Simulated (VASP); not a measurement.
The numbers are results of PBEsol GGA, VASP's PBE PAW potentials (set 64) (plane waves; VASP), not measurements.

A VASP calculation is set up with these files.

**INCAR**
```
! general
SYSTEM   =  PtSe2
PREC     =  Accurate
ENCUT    =  500
LREAL    =  F
LASPH    =  T

! electronic loop
EDIFF    =  1E-6
NELM     =  100
ALGO     =  Normal
LMAXMIX  =  6

! smearing
ISMEAR   =  1
SIGMA    =  0.1

! functional
GGA      =  PS

! ions
IBRION   =  2
NSW      =  40
ISIF     =  3
EDIFFG   =  -0.02
PSTRESS  =  450

! output
LWAVE    =  F
LCHARG   =  F
```

### KPOINTS
```
K-points
0
Gamma
 10 10 8
```

POSCAR:
```
PtSe2
1.0
  1.7888551298  -3.0983928896   0.0000000000
  1.7888551298   3.0983928896   0.0000000000
  0.0000000000   0.0000000000   4.0580748377
Pt Se
1 2
Cartesian
  0.0000000000   0.0000000000   0.0000000000
  1.7888551298   1.0327996955   1.2120262851
  1.7888551298  -1.0327996955   2.8460485526
```

POTCAR, in this order: Pt Se (PBE.64 set). Program: vasp_std.

At this pressure the layers are squeezed together, with Se–Se distances of only 2.63 Å between them, so they are no longer weakly bound. The relaxation has no dispersion term. Unless said otherwise, spin-orbit coupling is left out, though it shifts the bands of the heavy elements here.

Estimate the energy per atom (σ→0), band gap (on the k-mesh).

| Property | Result |
|---|---|
| energy per atom (σ→0) | -4.825 eV/atom |
| band gap (on the k-mesh) | none (metal, semimetal or under 0.01 eV) |

File OSZICAR:
```
...
DAV:   6    -0.146086300423E+02    0.56565E+00   -0.37966E+00  2974   0.187E+01    0.105E+01
DAV:   7    -0.145068904934E+02    0.10174E+00   -0.62642E-01  2890   0.837E+00    0.532E+00
DAV:   8    -0.144756057591E+02    0.31285E-01   -0.42350E-02  3422   0.207E+00    0.598E-01
DAV:   9    -0.144740168438E+02    0.15889E-02   -0.78445E-03  3303   0.836E-01    0.114E-01
DAV:  10    -0.144740351472E+02   -0.18303E-04   -0.67743E-04  3485   0.234E-01    0.592E-02
DAV:  11    -0.144740350940E+02    0.53235E-07   -0.37776E-05  3429   0.537E-02    0.309E-02
DAV:  12    -0.144740340989E+02    0.99505E-06   -0.72379E-06  3289   0.255E-02
   1 F= -.18393718E+01 E0= -.18392060E+01  d E =-.183937E+01
```

The compound is PtSe2 in the 1T layered structure. It was relaxed first under an external pressure of 45 GPa. F and E0 in the last line of OSZICAR include the pressure–volume term, which the energy per atom leaves out.
